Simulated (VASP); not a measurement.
All values below come from PBEsol GGA, VASP's PBE PAW potentials (set 64) (plane waves; VASP).

A VASP calculation is set up with these files.

### INCAR
```
# general
SYSTEM =TlCl
PREC   =Accurate
ENCUT  =500   # plane-wave cut-off (eV)
LREAL  =.FALSE.
LASPH  =.TRUE.   # aspherical one-centre terms

# electronic loop
EDIFF  =1E-6
NELM   =100   # most electronic steps
ALGO   =Normal   # blocked Davidson
LMAXMIX=4

# smearing
ISMEAR =0
SIGMA  =0.05

# functional
GGA    =PS   # PBEsol

# ions
IBRION =2   # conjugate gradients
NSW    =40
ISIF   =3
EDIFFG =-0.02   # ionic stop
PSTRESS=100   # kbar

# output
LWAVE  =.FALSE.
LCHARG =.FALSE.
```

**KPOINTS**
```
K-points
0
Gamma
8 8 8
0 0 0
```

**POSCAR**
```
TlCl
1.0
  3.5252787449   0.0000000000   0.0000000000
  0.0000000000   3.5252787449   0.0000000000
  0.0000000000   0.0000000000   3.5252787449
Tl Cl
1 1
Cartesian
  0.0000000000   0.0000000000   0.0000000000
  1.7626393725   1.7626393725   1.7626393725
```

POTCAR, in this order: Tl_d Cl (PBE.64 set). Program: vasp_std.

What VASP printed:

File OUTCAR:
```
 ion  position               nearest neighbor table
   1  0.000  0.000  0.000-   2 3.05   2 3.05   2 3.05   2 3.05   2 3.05   2 3.05   2 3.05   2 3.05
  LATTYP: Found a simple cubic cell.
 ALAT       =     3.5252787449
 Subroutine PRICEL returns:
 Original cell was already a primitive cell.
 Subroutine GETGRP returns: Found 48 space group operations
The static configuration has the point symmetry O_h .
The dynamic configuration has the point symmetry O_h .
 Subroutine INISYM returns: Found 48 space group operations
 Subroutine IBZKPT returns following result:
 Found     35 irreducible k-points:

 Following reciprocal coordinates:
            Coordinates               Weight
  0.000000  0.000000  0.000000      1.000000
  0.125000  0.000000  0.000000      6.000000
  0.250000  0.000000  0.000000      6.000000
  0.375000  0.000000  0.000000      6.000000
  0.500000  0.000000  0.000000      3.000000
  0.125000  0.125000  0.000000     12.000000
  0.250000  0.125000  0.000000     24.000000
  0.375000  0.125000  0.000000     24.000000
  0.500000  0.125000  0.000000     12.000000
  0.250000  0.250000  0.000000     12.000000
  0.375000  0.250000  0.000000     24.000000
  0.500000  0.250000  0.000000     12.000000
  0.375000  0.375000  0.000000     12.000000
  0.500000  0.375000  0.000000     12.000000
  0.500000  0.500000  0.000000      3.000000
  0.125000  0.125000  0.125000      8.000000
  0.250000  0.125000  0.125000     24.000000
  0.375000  0.125000  0.125000     24.000000
  0.500000  0.125000  0.125000     12.000000
  0.250000  0.250000  0.125000     24.000000
  0.375000  0.250000  0.125000     48.000000
  0.500000  0.250000  0.125000     24.000000
  0.375000  0.375000  0.125000     24.000000
  0.500000  0.375000  0.125000     24.000000
  0.500000  0.500000  0.125000      6.000000
  0.250000  0.250000  0.250000      8.000000
  0.375000  0.250000  0.250000     24.000000
  0.500000  0.250000  0.250000     12.000000
  0.375000  0.375000  0.250000     24.000000
  0.500000  0.375000  0.250000     24.000000
  0.500000  0.500000  0.250000      6.000000
  0.375000  0.375000  0.375000      8.000000
  0.500000  0.375000  0.375000     12.000000
  0.500000  0.500000  0.375000      6.000000
  0.500000  0.500000  0.500000      1.000000
   k-points           NKPTS =     35   k-points in BZ     NKDIM =     35   number of bands    NBANDS=     14
   number of dos      NEDOS =    301   number of ions     NIONS =      2
   total plane-waves  NPLWV =  21952
   dimension x,y,z NGX =    28 NGY =   28 NGZ =   28
   dimension x,y,z NGXF=    56 NGYF=   56 NGZF=   56
   ions per type =               1   1
   PREC   = accura    normal or accurate (medium, high low for compatibility)
   ISTART =      0    job   : 0-new  1-cont  2-samecut
   ICHARG =      2    charge: 1-file 2-atom 10-const
   ISPIN  =      1    spin polarized calculation?
   LNONCOLLINEAR =      F non collinear calculations
   LSORBIT =      F    spin-orbit coupling
   INIWAV =      1    electr: 0-lowe 1-rand  2-diag
   ENCUT  =  500.0 eV  36.75 Ry    6.06 a.u.   6.43  6.43  6.43*2*pi/ulx,y,z
   NELM   =    100;   NELMIN=  2; NELMDL= -5     # of ELM steps
   EDIFF  = 0.1E-05   stopping-criterion for ELM
   LREAL  =      F    real-space projection
   NLSPLINE    = F    spline interpolate recip. space projectors
   LMAXMIX     =    4 max onsite mixed and CHGCAR
   VOSKOWN=      0    Vosko Wilk Nusair interpolation
   EDIFFG = -.2E-01   stopping-criterion for IOM
   NSW    =     40    number of steps for IOM
   NBLOCK =      1;   KBLOCK =     40    inner block; outer block
   IBRION =      2    ionic relax: 0-MD 1-quasi-New 2-CG
   NFREE  =      1    steps in history (QN), initial steepest desc. (CG)
...
```

### OSZICAR
```
       N       E                     dE             d eps       ncg     rms          rms(c)
DAV:   1     0.960199725509E+02    0.96020E+02   -0.10466E+04  1052   0.127E+03
DAV:   2    -0.316800539552E+01   -0.99188E+02   -0.96028E+02  1214   0.264E+02
DAV:   3    -0.639852904784E+01   -0.32305E+01   -0.32260E+01  1064   0.436E+01
DAV:   4    -0.642051300508E+01   -0.21984E-01   -0.21982E-01  1214   0.425E+00
DAV:   5    -0.642078891036E+01   -0.27591E-03   -0.27590E-03  1094   0.452E-01    0.604E+00
DAV:   6    -0.623056463912E+01    0.19022E+00   -0.39832E-01  1064   0.467E+00    0.372E+00
DAV:   7    -0.621894778237E+01    0.11617E-01   -0.86842E-02  1088   0.196E+00    0.163E+00
DAV:   8    -0.621784812798E+01    0.10997E-02   -0.11137E-02  1046   0.910E-01    0.141E-01
DAV:   9    -0.621770195233E+01    0.14618E-03   -0.54469E-04  1130   0.202E-01    0.481E-02
DAV:  10    -0.621772596889E+01   -0.24017E-04   -0.17957E-04  1064   0.962E-02    0.208E-02
DAV:  11    -0.621772412608E+01    0.18428E-05   -0.22455E-05  1058   0.407E-02    0.101E-02
DAV:  12    -0.621772433144E+01   -0.20536E-06   -0.13155E-06   854   0.108E-02
   1 F= -.34832755E+01 E0= -.34832755E+01  d E =-.348328E+01
```

### OUTCAR
```
------------------------ aborting loop because EDIFF is reached ----------------------------------------
  FORCE on cell =-STRESS in cart. coord.  units (eV):
  Direction    XX          YY          ZZ          XY          YZ          ZX
  --------------------------------------------------------------------------------------
  Total        2.7470329      2.7470329      2.7470329      0.0000000      0.0000000      0.0000000
  in kB      100.4602039    100.4602039    100.4602039      0.0000000      0.0000000      0.0000000
  external PRESSURE =       0.4602039 kB  Pullay stress =     100.0000000 kB
  volume of cell :       43.81
      direct lattice vectors                 reciprocal lattice vectors
     3.525278745  0.000000000  0.000000000     0.283665512  0.000000000  0.000000000
     0.000000000  3.525278745  0.000000000     0.000000000  0.283665512  0.000000000
     0.000000000  0.000000000  3.525278745     0.000000000  0.000000000  0.283665512
  FREE ENERGIE OF THE ION-ELECTRON SYSTEM (eV)
  ---------------------------------------------------
  free  energy   TOTEN  =        -6.2177243314 eV

  energy  without entropy=       -6.2177243314  energy(sigma->0) =       -6.21772433
  enthalpy is  TOTEN    =        -3.4832754746 eV   P V=        2.7344488569

 reached required accuracy - stopping structural energy minimisation
```
(Selected blocks of OUTCAR.)

The compound is TlCl in the CsCl type structure. It was relaxed first under an external pressure of 10 GPa.
